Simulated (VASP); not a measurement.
Computed with vdW-DF2, VASP's PBE PAW potentials (set 64) (plane waves; VASP).

A VASP calculation is set up with these files.

KPOINTS:
```
Automatic mesh
0
G
 6 6 6
```

### POSCAR
```
TlCl
1.0
  3.8400000000   0.0000000000   0.0000000000
  0.0000000000   3.8400000000   0.0000000000
  0.0000000000   0.0000000000   3.8400000000
Tl Cl
1 1
Cart
  0.0000000000   0.0000000000   0.0000000000
  1.9200000000   1.9200000000   1.9200000000
```

INCAR:
```
SYSTEM  =  TlCl
PREC  =  Accurate; ENCUT  =  520; LREAL  =  .FALSE.
LASPH  =  .TRUE.
EDIFF  =  1E-6; NELM  =  100; ALGO  =  Normal
LMAXMIX  =  4
ISMEAR  =  0; SIGMA  =  0.05
GGA  =  ML; LUSE_VDW  =  .TRUE.; AGGAC  =  0.0
ZAB_VDW  =  -1.8867
IBRION  =  2; NSW  =  60; ISIF  =  3
EDIFFG  =  -0.01
LWAVE  =  .FALSE.; LCHARG  =  .FALSE.
```

POTCAR, in this order: Tl_d Cl (PBE.64 set). Program: vasp_std.

The resulting files:

### OUTCAR
```
 ion  position               nearest neighbor table
   1  0.000  0.000  0.000-   2 3.33   2 3.33   2 3.33   2 3.33   2 3.33   2 3.33   2 3.33   2 3.33
  LATTYP: Found a simple cubic cell.
 ALAT       =     3.8400000000
 Subroutine PRICEL returns:
 Original cell was already a primitive cell.
 Subroutine GETGRP returns: Found 48 space group operations
The static configuration has the point symmetry O_h .
The dynamic configuration has the point symmetry O_h .
 Subroutine INISYM returns: Found 48 space group operations
 Subroutine IBZKPT returns following result:
 Found     20 irreducible k-points:

 Following reciprocal coordinates:
            Coordinates               Weight
  0.000000  0.000000  0.000000      1.000000
  0.166667  0.000000  0.000000      6.000000
  0.333333  0.000000  0.000000      6.000000
  0.500000  0.000000  0.000000      3.000000
  0.166667  0.166667  0.000000     12.000000
  0.333333  0.166667  0.000000     24.000000
  0.500000  0.166667  0.000000     12.000000
  0.333333  0.333333  0.000000     12.000000
  0.500000  0.333333  0.000000     12.000000
  0.500000  0.500000  0.000000      3.000000
  0.166667  0.166667  0.166667      8.000000
  0.333333  0.166667  0.166667     24.000000
  0.500000  0.166667  0.166667     12.000000
  0.333333  0.333333  0.166667     24.000000
  0.500000  0.333333  0.166667     24.000000
  0.500000  0.500000  0.166667      6.000000
  0.333333  0.333333  0.333333      8.000000
  0.500000  0.333333  0.333333     12.000000
  0.500000  0.500000  0.333333      6.000000
  0.500000  0.500000  0.500000      1.000000
   k-points           NKPTS =     20   k-points in BZ     NKDIM =     20   number of bands    NBANDS=     14
   number of dos      NEDOS =    301   number of ions     NIONS =      2
   total plane-waves  NPLWV =  27000
   dimension x,y,z NGX =    30 NGY =   30 NGZ =   30
   dimension x,y,z NGXF=    60 NGYF=   60 NGZF=   60
   ions per type =               1   1
   PREC   = accura    normal or accurate (medium, high low for compatibility)
   ISTART =      0    job   : 0-new  1-cont  2-samecut
   ICHARG =      2    charge: 1-file 2-atom 10-const
   ISPIN  =      1    spin polarized calculation?
   LNONCOLLINEAR =      F non collinear calculations
   LSORBIT =      F    spin-orbit coupling
   INIWAV =      1    electr: 0-lowe 1-rand  2-diag
   ENCUT  =  520.0 eV  38.22 Ry    6.18 a.u.   7.14  7.14  7.14*2*pi/ulx,y,z
   NELM   =    100;   NELMIN=  2; NELMDL= -5     # of ELM steps
   EDIFF  = 0.1E-05   stopping-criterion for ELM
   LREAL  =      F    real-space projection
   NLSPLINE    = F    spline interpolate recip. space projectors
   LMAXMIX     =    4 max onsite mixed and CHGCAR
   VOSKOWN=      0    Vosko Wilk Nusair interpolation
   EDIFFG = -.1E-01   stopping-criterion for IOM
   NSW    =     60    number of steps for IOM
   NBLOCK =      1;   KBLOCK =     60    inner block; outer block
   IBRION =      2    ionic relax: 0-MD 1-quasi-New 2-CG
   NFREE  =      1    steps in history (QN), initial steepest desc. (CG)
   ISIF   =      3    stress and relaxation
   ISYM   =      2    0-nonsym 1-usesym 2-fastsym
   TEIN   =    0.0    initial temperature
   TEBEG  =    0.0;   TEEND  =   0.0 temperature during run
   SMASS  =  -3.00    Nose mass-parameter (am)
   PSTRESS=    0.0 pullay stress
   NELECT =      20.0000    total number of electrons
   EFERMI =   0.00;   METHOD = LEGACY
   ISMEAR =     0;   SIGMA  =   0.05  broadening in eV -4-tet -1-fermi 0-gaus
   IALGO  =     38    algorithm
   LDIAG  =      T    sub-space diagonalisation (order eigenvalues)
   IMIX   =      4    mixing-type and parameters
     AMIX     =   0.40;   BMIX     =  1.00
     AMIX_MAG =   1.60;   BMIX_MAG =  1.00
     AMIN     =   0.10
...
```

### OSZICAR
```
       N       E                     dE             d eps       ncg     rms          rms(c)
DAV:   1     0.103571225584E+03    0.10357E+03   -0.10077E+04   592   0.125E+03
DAV:   2     0.208293949766E+01   -0.10149E+03   -0.97884E+02   704   0.254E+02
DAV:   3    -0.211686330525E+01   -0.41998E+01   -0.41914E+01   644   0.470E+01
DAV:   4    -0.214544548136E+01   -0.28582E-01   -0.28581E-01   662   0.467E+00
DAV:   5    -0.214588289414E+01   -0.43741E-03   -0.43741E-03   668   0.554E-01    0.323E+00
DAV:   6    -0.160734420531E+01    0.53854E+00   -0.11437E+00   620   0.668E+00    0.201E+00
DAV:   7    -0.157668082803E+01    0.30663E-01   -0.21857E-01   596   0.282E+00    0.141E+00
DAV:   8    -0.157510759718E+01    0.15732E-02   -0.30737E-02   578   0.148E+00    0.188E-01
DAV:   9    -0.157433339569E+01    0.77420E-03   -0.33025E-03   674   0.355E-01    0.995E-02
DAV:  10    -0.157453139543E+01   -0.19800E-03   -0.73988E-04   590   0.217E-01    0.411E-02
DAV:  11    -0.157453451959E+01   -0.31242E-05   -0.38514E-05   626   0.563E-02    0.140E-02
DAV:  12    -0.157453503292E+01   -0.51333E-06   -0.28559E-06   596   0.145E-02
   1 F= -.15745350E+01 E0= -.15745350E+01  d E =-.157454E+01
       N       E                     dE             d eps       ncg     rms          rms(c)
DAV:   1    -0.282666959148E+01   -0.12521E+01   -0.23448E+01   560   0.422E+01    0.685E+00
DAV:   2    -0.177273883978E+01    0.10539E+01   -0.22176E+00   584   0.113E+01    0.201E+00
DAV:   3    -0.163250087881E+01    0.14024E+00   -0.48358E-01   560   0.558E+00    0.162E+00
DAV:   4    -0.162632017467E+01    0.61807E-02   -0.18384E-02   704   0.108E+00    0.501E-01
DAV:   5    -0.162554102999E+01    0.77914E-03   -0.44003E-03   566   0.447E-01    0.870E-02
DAV:   6    -0.162546187368E+01    0.79156E-04   -0.34666E-04   572   0.146E-01    0.439E-02
DAV:   7    -0.162545889984E+01    0.29738E-05   -0.30584E-05   584   0.459E-02    0.146E-02
DAV:   8    -0.162546030168E+01   -0.14018E-05   -0.37463E-06   546   0.153E-02    0.485E-03
DAV:   9    -0.162546037413E+01   -0.72441E-07   -0.53580E-07   280   0.794E-03
   2 F= -.16254604E+01 E0= -.16254604E+01  d E =-.509253E-01
       N       E                     dE             d eps       ncg     rms          rms(c)
DAV:   1    -0.174495813005E+01   -0.11950E+00   -0.22414E+00   560   0.128E+01    0.207E+00
DAV:   2    -0.164091507074E+01    0.10404E+00   -0.23716E-01   578   0.365E+00    0.597E-01
DAV:   3    -0.162840335774E+01    0.12512E-01   -0.44452E-02   560   0.169E+00    0.452E-01
DAV:   4    -0.162780757611E+01    0.59578E-03   -0.15998E-03   694   0.321E-01    0.160E-01
DAV:   5    -0.162773326059E+01    0.74316E-04   -0.27173E-04   572   0.107E-01    0.243E-02
DAV:   6    -0.162772798625E+01    0.52743E-05   -0.23037E-05   584   0.345E-02    0.126E-02
DAV:   7    -0.162772783087E+01    0.15538E-06   -0.28322E-06   566   0.136E-02
   3 F= -.16277278E+01 E0= -.16277278E+01  d E =-.531928E-01
       N       E                     dE             d eps       ncg     rms          rms(c)
DAV:   1    -0.162952043055E+01   -0.17924E-02   -0.33204E-02   560   0.155E+00    0.251E-01
DAV:   2    -0.162793574503E+01    0.15847E-02   -0.37145E-03   566   0.458E-01    0.719E-02
DAV:   3    -0.162775815514E+01    0.17759E-03   -0.64981E-04   560   0.205E-01    0.524E-02
DAV:   4    -0.162775630478E+01    0.18504E-05   -0.22495E-05   680   0.384E-02    0.197E-02
DAV:   5    -0.162775801227E+01   -0.17075E-05   -0.30964E-06   560   0.115E-02    0.320E-03
DAV:   6    -0.162775819221E+01   -0.17994E-06   -0.25499E-07   280   0.363E-03
   4 F= -.16277582E+01 E0= -.16277582E+01  d E =-.532232E-01
```

File OUTCAR:
```
------------------------ aborting loop because EDIFF is reached ----------------------------------------
  FORCE on cell =-STRESS in cart. coord.  units (eV):
  Direction    XX          YY          ZZ          XY          YZ          ZX
  --------------------------------------------------------------------------------------
  Total        0.0037702      0.0037702      0.0037702      0.0000000      0.0000000     -0.0000000
  in kB        0.0964635      0.0964635      0.0964635      0.0000000      0.0000000     -0.0000000
  external PRESSURE =       0.0964635 kB  Pullay stress =       0.0000000 kB
  volume of cell :       62.62
      direct lattice vectors                 reciprocal lattice vectors
     3.971044070  0.000000000 -0.000000000     0.251822942 -0.000000000  0.000000000
     0.000000000  3.971044070 -0.000000000     0.000000000  0.251822942  0.000000000
    -0.000000000  0.000000000  3.971044070     0.000000000  0.000000000  0.251822942
  FREE ENERGIE OF THE ION-ELECTRON SYSTEM (eV)
  ---------------------------------------------------
  free  energy   TOTEN  =        -1.6277581922 eV

  energy  without entropy=       -1.6277581922  energy(sigma->0) =       -1.62775819

 reached required accuracy - stopping structural energy minimisation
```
(Selected blocks of OUTCAR.)

### CONTCAR
```
TlCl
   1.00000000000000
     3.9710440703806347    0.0000000000000000   -0.0000000000000000
     0.0000000000000000    3.9710440703806347   -0.0000000000000000
    -0.0000000000000000    0.0000000000000000    3.9710440703806347
  Tl              Cl
     1     1
Direct
     0.0000000000000000    0.0000000000000000    0.0000000000000000
     0.5000000000000000    0.5000000000000000    0.5000000000000000
```

OUTCAR:
```
 val. band max:        1.4376746715   @ k =   0.5000   0.0000   0.0000

 cond. band min:       3.7611427483   @ k =   0.5000   0.0000   0.0000


 Fermi energy:         1.6780263683

 k-point     1 :       0.0000    0.0000    0.0000
  band No.  band energies     occupation
      1     -11.7121      2.00000
      2      -8.2246      2.00000
      3      -8.2246      2.00000
      4      -8.0419      2.00000
      5      -8.0419      2.00000
      6      -8.0419      2.00000
      7      -2.9566      2.00000
      8       0.4106      2.00000
      9       0.4106      2.00000
     10       0.4106      2.00000
     11       8.7188      0.00000
     12       8.7188      0.00000
     13       8.7188      0.00000
     14       9.7031      0.00000

 k-point     2 :       0.1667    0.0000    0.0000
  band No.  band energies     occupation
      1     -11.6700      2.00000
      2      -8.2223      2.00000
      3      -8.1908      2.00000
      4      -8.0558      2.00000
      5      -8.0558      2.00000
      6      -8.0406      2.00000
      7      -3.0801      2.00000
      8       0.4922      2.00000
      9       0.4922      2.00000
     10       0.5410      2.00000
     11       6.9127      0.00000
     12       8.5053      0.00000
     13       8.5053      0.00000
     14       9.8808      0.00000

 k-point     3 :       0.3333    0.0000    0.0000
  band No.  band energies     occupation
      1     -11.5830      2.00000
      2      -8.2176      2.00000
      3      -8.1250      2.00000
      4      -8.0834      2.00000
      5      -8.0834      2.00000
      6      -8.0380      2.00000
      7      -3.3299      2.00000
      8       0.6638      2.00000
      9       0.6638      2.00000
     10       0.9924      2.00000
     11       4.8136      0.00000
     12       8.0647      0.00000
     13       8.0647      0.00000
     14      10.3672      0.00000

 k-point     4 :       0.5000    0.0000    0.0000
  band No.  band energies     occupation
...
```

Energy and stress use the plane-wave basis of the starting cell. Unless said otherwise, spin-orbit coupling is left out, though it shifts the bands of the heavy elements here.

The compound is TlCl in the CsCl type structure. This run relaxes it. Symmetry was kept, so distortions that lower it aren't found.
